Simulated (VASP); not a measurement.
Computed with PW91 GGA, VASP's PBE PAW potentials (set 64) (plane waves; VASP).

VASP ran on this input.

**POSCAR**
```
Ag
1
    0.0000000000     2.1139655451     2.1139655451
    2.1139655451     0.0000000000     2.1139655451
    2.1139655451     2.1139655451     0.0000000000
Ag
1
Direct
  0.0000000000   0.0000000000   0.0000000000
```

### INCAR
```
ENCUT = 520
EDIFF = 1E-7   # SCF stop (eV)
PREC = Accurate
ALGO = Normal
LCHARG = .FALSE.
LASPH = .TRUE.   # aspherical one-centre terms
LMAXMIX = 4   # l cut-off of mixed one-centre charges
LREAL = .FALSE.   # projection in real space or not
LWAVE = .FALSE.
GGA = 91   # PW91
ISIF = 2   # forces and stress, cell fixed
ISMEAR = 1
SYSTEM = Ag
NELM = 100   # most electronic steps
SIGMA = 0.1   # width (eV)
```

**KPOINTS**
```
Automatic mesh
0
Gamma
15 15 15
0 0 0
```

POTCAR, in this order: Ag (PBE.64 set). Program: vasp_std.

**Question.** Predict the energy per atom (σ→0), pressure, band gap (on the k-mesh).

**Answer.** 
- energy per atom (σ→0) = -263.5 kJ/mol-atom
- band gap (on the k-mesh) = none (metal, semimetal or under 0.01 eV)
- pressure = -4.42 GPa

**OSZICAR**
```
...
DAV:   6    -0.273823786382E+01    0.24519E+00   -0.12778E+00  2216   0.120E+01    0.268E+00
DAV:   7    -0.273312550699E+01    0.51124E-02   -0.50950E-03  2337   0.860E-01    0.156E+00
DAV:   8    -0.273075481203E+01    0.23707E-02   -0.59590E-04  2241   0.250E-01    0.421E-02
DAV:   9    -0.273076385427E+01   -0.90422E-05   -0.73287E-06  2539   0.246E-02    0.114E-02
DAV:  10    -0.273076872744E+01   -0.48732E-05   -0.27312E-06  2354   0.206E-02    0.235E-03
DAV:  11    -0.273076860659E+01    0.12085E-06   -0.37622E-08  1691   0.202E-03    0.403E-04
DAV:  12    -0.273076857174E+01    0.34857E-07   -0.43661E-09  1110   0.711E-04
   1 F= -.27307686E+01 E0= -.27306251E+01  d E =-.430521E-03
```

The compound is Ag in the fcc structure. This cell is one point of a volume scan, at 1.06 of the reference volume.
